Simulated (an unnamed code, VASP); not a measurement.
# Sn7H9 (Sn wire along [111], 14 atoms a period, H-terminated): VASP beside the unnamed code, part 2 of 2

Wanted: the spread between two codes on one cell, functional and k mesh. Of the first pair: The structure shown is the start of the unnamed-code relaxation below; VASP solves that cell, so the two are compared at the walk's first step.

VASP 6.6.1 and the unnamed code.

So far. Step 4 (Differences): The forces differ by 7.4 meV/Å r.m.s., which is 7.0 % of the r.m.s. force of 0.106 eV/Å (both taken over all components). Step 5 (unnamed code: relaxation, PBE): This is the run of step 2 again, met here at its other cell.

## (6) VASP: single point, PBE, cell relaxed in part, pair 2

Level of this step: PBE; plane waves and PAW (Sn_d, H) (VASP).

The same cell, functional, mesh and smearing now go to VASP, with its own data sets.

File INCAR:

```
SYSTEM = Sn7H9
PREC = Accurate
ENCUT = 500
EDIFF = 1E-06
NELM = 120
ISMEAR = -1
SIGMA = 0.05
LREAL = Auto
ALGO = Normal
GGA = PE
NBANDS = 132
LORBIT = 11
LWAVE = .FALSE.
LCHARG = .FALSE.
ISIF = 2
LASPH = .TRUE.
GGA_COMPAT = .FALSE.
EFERMI = MIDGAP
KPAR = 4
```

File POSCAR:

```
Sn7H9
1.0
   14.3600000000      0.0000000000      0.0000000000
    0.0000000000     15.5300000000      0.0000000000
    0.0000000000      0.0000000000     11.5116842740
Sn H
14 18
Direct
    0.3401504381      0.4146418305      0.0026393939
    0.5000000000      0.6706856239      0.0026149585
    0.3400640846      0.4145820179      0.2487247083
    0.5000000000      0.6708231690      0.2486994793
    0.6599359154      0.4145820179      0.2487247083
    0.3400640846      0.5853879699      0.3346086250
    0.5000000000      0.3291468188      0.3346338540
    0.6599359154      0.5853879699      0.3346086250
    0.3401504381      0.5853281572      0.5806939395
    0.5000000000      0.3292843639      0.5807183748
    0.6598495619      0.5853281572      0.5806939395
    0.5000000000      0.4999763403      0.6676530852
    0.5000000000      0.4999936475      0.9156802482
    0.6598495619      0.4146418305      0.0026393939
    0.2411788977      0.6381361859      0.2842372742
    0.5000000000      0.2235910035      0.2842360644
    0.7588211023      0.6381361859      0.2842372742
    0.2411788977      0.3618338019      0.2990960591
    0.5000000000      0.7763789843      0.2990972690
    0.7588211023      0.3618338019      0.2990960591
    0.2405454597      0.5351934185      0.6320455104
    0.3373237162      0.6901545696      0.6320677229
    0.4032318972      0.2746106660      0.6320885836
    0.5967681028      0.2746106660      0.6320885836
    0.6626762838      0.6901545696      0.6320677229
    0.7594545403      0.5351934185      0.6320455104
    0.2405454597      0.4647765693      0.9512878229
    0.3373237162      0.3098154181      0.9512656104
    0.4032318972      0.7253593218      0.9512447497
    0.5967681028      0.7253593218      0.9512447497
    0.6626762838      0.3098154181      0.9512656104
    0.7594545403      0.4647765693      0.9512878229
```

File KPOINTS:

```
Automatic mesh
0
Gamma
1 1 7
0 0 0
```

Potentials, in the order of the species: Sn_d and H (PBE family, release 64).

On the command line:

```bash
mpirun -np 4 vasp_std
```

The log of the run:

```text
[... set-up lines as in an earlier step ...]
 entering main loop
       N       E                     dE             d eps       ncg     rms          rms(c)
DAV:   1     0.157611394499E+04    0.15761E+04   -0.92775E+04  1368   0.129E+03
DAV:   2     0.441142191410E+02   -0.15320E+04   -0.15088E+04  1224   0.314E+02
DAV:   3    -0.106299298496E+03   -0.15041E+03   -0.14984E+03  1248   0.129E+02
DAV:   4    -0.112408774284E+03   -0.61095E+01   -0.60927E+01  1200   0.293E+01
[...]
DAV:  22    -0.107256941219E+03   -0.71624E-05   -0.38344E-07   784   0.297E-03    0.373E-04
DAV:  23    -0.107256944585E+03   -0.33667E-05   -0.35923E-07   744   0.205E-03    0.290E-04
DAV:  24    -0.107256945124E+03   -0.53905E-06   -0.62958E-08   800   0.130E-03
   1 F= -.10725695E+03 E0= -.10725695E+03  d E =-.211875E-09
```

OUTCAR, selected parts (step 6):

```text
  Total       -0.7552252     -0.7818355     -0.5291366      0.0000000     -0.0010061      0.0000000
  in kB       -0.4713270     -0.4879341     -0.3302278      0.0000000     -0.0006279      0.0000000
  external PRESSURE =      -0.4298296 kB  Pullay stress =       0.0000000 kB

 POSITION                                       TOTAL-FORCE (eV/Angst)
 -----------------------------------------------------------------------------------
      4.88456      6.43939      0.03038        -0.019087     -0.007021     -0.010908
      7.18000     10.41575      0.03010        -0.000000      0.022078     -0.014873
      4.88332      6.43846      2.86324        -0.016063     -0.003313      0.002551
      7.18000     10.41788      2.86295        -0.000000      0.015312     -0.001602
      9.47668      6.43846      2.86324         0.016063     -0.003313      0.002551
      4.88332      9.09108      3.85191        -0.016063      0.003313     -0.002551
      7.18000      5.11165      3.85220        -0.000000     -0.015312      0.001602
      9.47668      9.09108      3.85191         0.016063      0.003313     -0.002551
      4.88456      9.09015      6.68477        -0.019087      0.007021      0.010908
      7.18000      5.11379      6.68505        -0.000000     -0.022078      0.014873
      9.47544      9.09015      6.68477         0.019087      0.007021      0.010908
      7.18000      7.76463      7.68581        -0.000000      0.001007     -0.001813
      7.18000      7.76490     10.54102        -0.000000     -0.001007      0.001813
      9.47544      6.43939      0.03038         0.019087     -0.007021     -0.010908
[...]
-----------------------------------------------------------------------------------
    total drift:                                0.000000      0.000002      0.000003

  FREE ENERGIE OF THE ION-ELECTRON SYSTEM (eV)
  ---------------------------------------------------
  free  energy   TOTEN  =      -107.2569451244 eV

  energy  without entropy=     -107.2569451242  energy(sigma->0) =     -107.25694512

[... 1 part as in an earlier step ...]

[... 2 further parts left out ...]
[key lines of the parts left out:]
E-fermi :  -2.3360
```

## (7) Differences

What differs besides the data sets and the points named for the pairs above, as far as they apply: the cutoff is 420 eV in the unnamed code and 500 eV in VASP (PREC = Accurate, projectors in real space); the unnamed code's pressure holds a Pulay correction, VASP's none. Total energies have different zeros and are not compared.

The two programs side by side:

```
              quantity  unnamed  VASP  difference
        pressure (GPa)    0.00  -0.04       +0.04
gap on the k mesh (eV)   2.266  2.266       0.000
```

The largest component of a force difference here is 21 meV/Å. A gap on the mesh is an upper bound, since the band edges may lie between its points.

## (8) Summary of results

| Item | Value |
| --- | --- |
| r.m.s. force difference (single point, PBE, start cell, pair 1) | 7.4 meV/Å |
| difference in gap on the k mesh (single point, PBE, cell relaxed in part, pair 2) | -2.3e-4 eV |
| r.m.s. force difference (single point, PBE, cell relaxed in part, pair 2) | 11 meV/Å |

What this shows: The r.m.s. force difference is 11 meV/Å (single point, PBE, cell relaxed in part, pair 2), within the 12 meV/Å picked in this series as the mark of a large difference. Such differences can come from data sets, numerical settings and the points named under the comparisons, not from the functional's error against experiment.

[Lines on the potential files, build, host, timing and source positions are cut from VASP's logs without a mark.]

[Logs are printed without paths, hosts, clocks, repeated set-up lines and the standing remarks that a program may print on its own settings, such as how far it seeks lower states.]

[Hosts, paths, dates, database ids (printed as entryN), source tags and the programs' standing remarks are cut or masked in the printed files.]

[VASP runs that did not converge can be left out without a line of their own.]
